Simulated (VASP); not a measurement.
Data:

```
WS2
1.0
    1.61740    -2.80141     0.00000
    1.61740     2.80141     0.00000
    0.00000     0.00000    16.22344
W S
2 4
Cartesian
  1.61740   0.93381   4.05586
  1.61740  -0.93381  12.16758
  1.61740   0.93381  13.75605
  1.61740  -0.93381   5.64434
  1.61740  -0.93381   2.46738
  1.61740   0.93381  10.57910
```

These are revPBE GGA, VASP's PBE PAW potentials (set 64) (plane waves; VASP) values and carry that method's errors. Numerical set-up: 520 eV cut-off, 8×8×2 Γ-centred mesh, Gaussian smearing of 0.050 eV, potentials W_sv S.

Without a dispersion term in the relaxation, distances and binding between the weakly bound layers, chains or molecules are unreliable, and so is what depends on them.

Task: The ions and cell shape at fixed volume are relaxed. Which structure does the run end with?

Result: 
```
WS2
1.0
    1.60189    -2.77456     0.00000
    1.60189     2.77456     0.00000
    0.00000     0.00000    16.53904
W S
2 4
Direct
  0.33333   0.66667   0.25000
  0.66667   0.33333   0.75000
  0.33333   0.66667   0.84504
  0.66667   0.33333   0.34504
  0.66667   0.33333   0.15496
  0.33333   0.66667   0.65496
```
Space group P6_3/mmc (194), at a tolerance of 0.03 Å.

Task: How much energy does the relaxation gain?

Result: The energy (σ→0) changes by -7.6 meV/atom, in 8 ionic steps.

| step | E(σ→0) (eV) | max force (eV/Å) | pressure (GPa) | volume (Å³) |
|---|---|---|---|---|
| 1 | -45.3033 | 0.500 | -3.23 | 147.02 |
| 2 | -45.3282 | 0.032 | -1.52 | 147.02 |
| 3 | -45.3282 | 0.026 | -1.50 | 147.02 |
| 4 | -45.3427 | 0.008 | -0.79 | 147.02 |
| 5 | -45.3487 | 0.015 | 0.03 | 147.02 |
| 6 | -45.3488 | 0.016 | 0.06 | 147.02 |
| 7 | -45.3488 | 0.012 | -0.04 | 147.02 |
| 8 | -45.3488 | 0.001 | 0.00 | 147.02 |

The compound is WS2 in the 2H layered structure. This cell is one point of a volume scan, at 1.03 of the reference volume. Symmetry was kept, so distortions that lower it aren't found.
